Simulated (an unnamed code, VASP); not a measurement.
**Sb in two plane-wave programs**

One calculation is typed for both programs; each brings its own data sets. How far apart do they land? The cell is taken from a series of runs on this material, whose earlier steps may have relaxed, scaled, displaced or heated it; both programs get it as it stands.

Method: plane waves, with VASP 6.6.1 beside it; PBE, in the unnamed code.

## Step 1: The starting structure

The cell holds 2 atoms: 2 Sb. Cell: a = 4.123 Å, b = 4.123 Å, c = 27.080 Å, α = 90.0°, β = 90.0°, γ = 120.0°. Vacuum lies along c.

## Step 2: unnamed code: zone-centre phonons, PBE

The unnamed code runs on its default PAW (the set named soft_2) files.

Second derivatives magnify differences that forces hide, and they need a tight electronic threshold.

File input.yaml:

```yaml
crystal:
  lattice:
    - [4.1231052764, 0.0, 0.0]
    - [-2.0615526382, 3.5707139118, 0.0]
    - [0.0, 0.0, 27.08]
  atoms:
    - { symbol: Sb, position: [0.3333333333, 0.6666666667, 0.3994385647] }
    - { symbol: Sb, position: [0.6666666667, 0.3333333333, 0.3391138725] }
  periodic: [true, true, false]
kpoints:
  mp_grid: { grid: [9, 9, 1] }
hamiltonian:
  xc: pbe
scf:
  occupations: { method: fixed }
output:
  eigenvalues: true
phonons:
  method: dfpt
  qmesh: [3, 3, 1]
  temperatures: { t_max: 1000, t_step: 50 }
  qpath:
    path:
      - [0.0, 0.0, 0.0]
      - [0.5, 0.0, 0.0]
      - [0.33333333, 0.33333333, 0.0]
      - [0.0, 0.0, 0.0]
    npoints: 10
  isolated: true
  non_analytic_term:
    high_frequency_dielectric_tensor: [[3.5873, 0.0, 0.0], [0.0, 3.5873, 0.0], [0.0, 0.0, 1.167]]
    born_effective_charges:
      - { species: Sb, tensor: [[0.0, 0.0, 0.0], [0.0, 0.0, 0.0], [0.0, 0.0, 0.0]] }
      - { species: Sb, tensor: [[0.0, 0.0, 0.0], [0.0, 0.0, 0.0], [0.0, 0.0, 0.0]] }
    source: "zone-centre run at this cell"
```

Started as:

```
$ dft run input.yaml --threads 8 --pin off --max-ram 14336MiB --backend cpu --events-out ev --progress --plain --runs-dir out
```

Numbers of over 12 decimals in the logs are rounded to 6 here.

The log of the run:

```text
Warning: crystal.symmetry: narrowed to the stabiliser of the run's FFT grids — unitary ops 12 → 6. A phonons.method: dfpt run fills in the rows of the dynamical matrix that it does not solve by its symmetry operations, which is exact only for operations that map its FFT grids onto themselves: filled in by any other, the frequencies could depend on the order in which like atoms are typed, or, by more than the grids' own error, on where the crystal sits among the grids' points. Excluded: 6 operations. The run can therefore solve more perturbations, solve them on more k-points, or both, and cost more. [rest of the remark cut]
Engine: dft, aarch64-unknown-linux-gnu
Pseudopotentials: kind: paw
Pseudopotential: Sb, paw, valence charge 15, recommended cutoff 420 eV (normal), Sb.paw
Functional definition: PBE
  parameter kappa = 0.804
  parameter beta = 0.066725
  exchange = pbe_x(kappa = kappa, mu = beta*pi^2/3)
  correlation = pbe_c(beta = beta)
Crystal: 2 atoms, lattice volume = 398.683 Å³
Basis set: ecut = 420 eV, 7687 PW (Γ), exchange–correlation on 60×60×384 points (8 copies of the dense FFT grid, shifted against one another)
Bands: 19, of which v1, the nominal top of the filled ones, is band 15 counted from 1 (14 counted from 0)
Symmetry: 12 space group operations
k-points: 12 of 81 (irreducible under 6 space group operations, time reversal used)
Non-local potential: Sb, projectors of the file, l = 0: 2, l = 1: 2, l = 2: 2, l = 3: 2
PAW form: soft (Blöchl's): semilocal exchange-correlation on the pseudo side does not see the compensation charge
PAW one-centre angular grid: Sb, 590 points (default); XC on 64 Gauss nodes
Initial density: superposition of atomic densities (neutral atoms: chi_scale 0, normalization atom), corrected by the library's trained network
Initial wavefunctions: pseudopotential atomic-orbital guess
Functional: x = pbe(κ = 0.804, μ = 0.219515), c = pbe(β = 0.066725)
SCF iter   1: F=—  HF=-12968.820674 eV  |F-HF|=—  |Δ(HF+E_count)|=         —  Δρ=6.45e-4  dr2=3.32e-3  ethr=1.77e-3  ⟨swp⟩=7.2  Hψ=1202  notcnv=0  defer=20
preconditioner: auto → Resta (q_TF=auto, 1.773 Å⁻¹)  ε∞=1.6  [insulator: Δε(μ)=1.331 eV  Ē_g=7.870 eV  n_scr=20 (ndim 8)  ℏωp=5.9 eV  f_vac=0.777  ε∞_Penn≈1.6  vacuum switching on, ρ_ref=4.5e-3 e/Å³]
SCF iter   2: F=—  HF=-12968.820516 eV  |F-HF|=—  |Δ(HF+E_count)|=   1.58e-4  Δρ=3.54e-4  dr2=8.15e-4  ethr=1.11e-5  ⟨swp⟩=4.2  Hψ=675  notcnv=0  defer=23
SCF iter   3: F=—  HF=-12968.821371 eV  |F-HF|=—  |Δ(HF+E_count)|=   8.55e-4  Δρ=9.62e-5  dr2=3.44e-5  ethr=2.72e-6  ⟨swp⟩=3.4  Hψ=500  notcnv=0  defer=22
SCF iter   4: F=—  HF=-12968.821389 eV  |F-HF|=—  |Δ(HF+E_count)|=   1.76e-5  Δρ=2.68e-5  dr2=3.38e-6  ethr=1.15e-7  ⟨swp⟩=3.0  Hψ=461  notcnv=0  defer=21
SCF iter   5: F=—  HF=-12968.821388 eV  |F-HF|=—  |Δ(HF+E_count)|=   8.88e-7  Δρ=5.88e-6  dr2=1.71e-7  ethr=1.13e-8  ⟨swp⟩=3.2  Hψ=355  notcnv=0  defer=23
SCF iter   6: F=—  HF=-12968.821427 eV  |F-HF|=—  |Δ(HF+E_count)|=   3.93e-5  Δρ=1.33e-6  dr2=8.69e-9  ethr=5.70e-10  ⟨swp⟩=3.2  Hψ=467  notcnv=0  defer=18
SCF iter   7: F=—  HF=-12968.821427 eV  |F-HF|=—  |Δ(HF+E_count)|=   3.36e-8  Δρ=1.89e-7  dr2=1.30e-10  ethr=2.90e-11  ⟨swp⟩=3.2  Hψ=429  notcnv=0  defer=17
SCF iter   8: F=-12968.821427 eV  HF=-12968.821427 eV  |F-HF|=2.18e-11  |Δ(HF+E_count)|=  2.26e-10  Δρ=3.92e-8  dr2=3.09e-12  ethr=1.00e-12  ⟨swp⟩=23.9  Hψ=2324  notcnv=0
SCF 1 converged in 8 iterations: F = -12968.821427 eV  dr2 = 3.09e-12
  greatest PAW one-centre occupation: 0.996 electrons in one spin orbital (limit 2), on the Sb atom at site 1 (counted from 0), in its partial waves of l = 2
NSCF: frozen V_eff on 12 k-points
NSCF: frozen V_eff on 25 k-points
DFPT response loops at q = (0, 0, 0) (fractional): preconditioner auto → none (the input reference at scf.mixing.eps_inf says where Resta's filter doesn't serve); β = 0.50; Broyden in place of MSR1
NSCF: frozen V_eff on 90 k-points
DFPT response loops at q = (0, 0.333333, 0) (fractional): mixed as the last ones told, above
NSCF: frozen V_eff on 90 k-points
DFPT response loops at q = (0.333333, 0.333333, 0) (fractional): mixed as the last ones told, above
SCF converged after 8 iterations
Free energy (F): -12968.821427 eV
Harris-Foulkes:  -12968.821427 eV  (|F-HF|=2.18e-11)
Internal energy: -12968.821427 eV  (E = F + TS)
E sigma→0 (E₀):  -12968.821427 eV
Fermi energy:    -4.845335 eV
--- Per-component energies (eV) ---
  E_band       = -757.886199
  E_kinetic    = 412.480151
  E_local      = -34710.740448  (includes V_loc(G=0)·N_el)
  E_nonlocal   = 724.198635
  E_hartree    = 16997.752315
  E_xc         = -275.698302
  E_vxc        = -190.742815  (∫ρ·V_xc dr)
  E_paw        = -9150.502575  (= ΣΔE_a)
  E_vpaw       = -988.586192  (= ΣTr[D̂ρ^β])
  E_aug_tail   = -0.000003  (compensation charges beyond the density's cutoff)
  E_ewald      = 13033.688799
  E_smearing   = -0.000000  (= −TS)
  E_closure    = 0.000000  (closes the sum)
  Σ components = -12968.821427   (vs F -12968.821427, Δ=0.00e0)
--- Band table (eV; the first three rows and the last of 12) ---
  k-point 0: bands = [... 11 lower, -11.1337, -5.4164, -4.8453, -4.8453, -3.2611, -2.0511, -2.0511, -0.5316]
  k-point 1: bands = [... 11 lower, -11.1343, -5.9179, -5.3659, -5.1252, -2.7635, -2.0004, -1.7851, -0.3602]
  k-point 2: bands = [... 11 lower, -11.2449, -7.1996, -5.6556, -5.3333, -3.3570, -1.4004 (-1.4004°), -1.3457, -0.0380]
  k-point 11: bands = [... 11 lower, -13.2926, -8.3245, -6.6192, -6.6192, -3.3032, -1.2335, -1.2335, 1.8056]
  ° read free of the cell's end (the report's vacuum.weakly_bound_levels)
--- Phonons (Γ-DFPT): 4 representative perturbations + reference (Σ response iterations 16) ---
  ASR residual: 4.977e-5 → 0.000e0 eV/Å²; symmetrization residual: 4.113e-6 eV/Å²
  The last average, over the group as it would stand without the narrowing to the FFT grids, took up to 1.776e-15 eV/Å² of the zone centre's force constants
  ASR residual per site (eV/Å²): 4.98e-5 4.96e-5
  Γ frequencies (cm⁻¹): 0.00 0.00 0.00 158.96 158.96 198.40
  non-analytic LO–TO correction: not included (the crystal's symmetry clears its Born effective charges)
--- Phonons (arbitrary-q DFPT): 3 irreducible q on the 3×3×1 mesh ---
  q = [0.0000, 0.0000, 0.0000] (star 1, of the zone-centre solve; hermiticity 9.33e-7, symmetrization 7.08e-13, taken by the last average 4.03e-16): -0.00 -0.00 0.00 158.96 158.96 198.40
  q = [0.0000, 0.3333, 0.0000] (star 6, 6 solved perturbations on 45 of 81 k-point pairs; hermiticity 4.33e-6, symmetrization 6.50e-10, taken by the last average 1.02e-6): 24.45 36.48 62.23 151.38 156.04 177.67
  q = [0.3333, 0.3333, 0.0000] (star 2, 4 solved perturbations in 128 linear systems a pass and spin channel, the states on 45 of 81 k-point pairs; hermiticity 3.11e-7, symmetrization 2.74e-7, taken by the last average 3.03e-7): 42.54 42.54 68.78 148.21 159.52 159.52
  sum rule: each row above includes the acoustic sum rule's correction from the zone centre's row sums; it moved no ω² by more than (0.33 cm⁻¹)²
  mesh force constants: q→R imaginary residual 0.00e0; ASR residual 4.977e-5 → 0.000e0 eV/Å²; symmetrization residual 7.105e-15 eV/Å²
  interpolated dispersion: 31 rows × 6 modes
  density of states and harmonic sums: on the 18×18×1 q-mesh, interpolated from the force constants of a 3×3×1 supercell (no non-analytic term)
  largest difference from the sums on the solved wave vectors: F 1.10e-1 eV, S 1.38e-4 and C_V 2.79e-5 eV/K
  zero-point energy: 0.037566 eV/cell   skipped modes (ω ≤ 0): 3   left out of the sums: 1.54e-3 of the cell's modes: C_V's classical limit lies that fraction below 3 k_B per atom; for a crystal, a wire or a layer, F and S can be off by more, and a phonons.interpolated_qmesh denser along its periods is the remedy for the sampling
```

Wall time 60 s (8 threads of Arm Neoverse V1, shared host); peak memory 1.6 GiB.

Reading the cycles: dr2 is the Hartree energy of the density residual (eV), the measure of convergence; HF is the Harris–Foulkes estimate of the energy, which meets the free energy F at convergence.

[end of part 1 of 2]

[Lines on the potential files, build, host, timing and source positions are cut from VASP's logs without a mark.]

[Logs are printed without paths, hosts, clocks, repeated set-up lines and the standing remarks that a program may print on its own settings, such as how far it seeks lower states.]

[Hosts, paths, dates, database ids (printed as entryN), source tags and the programs' standing remarks are cut or masked in the printed files.]

[VASP runs that did not converge can be left out without a line of their own.]
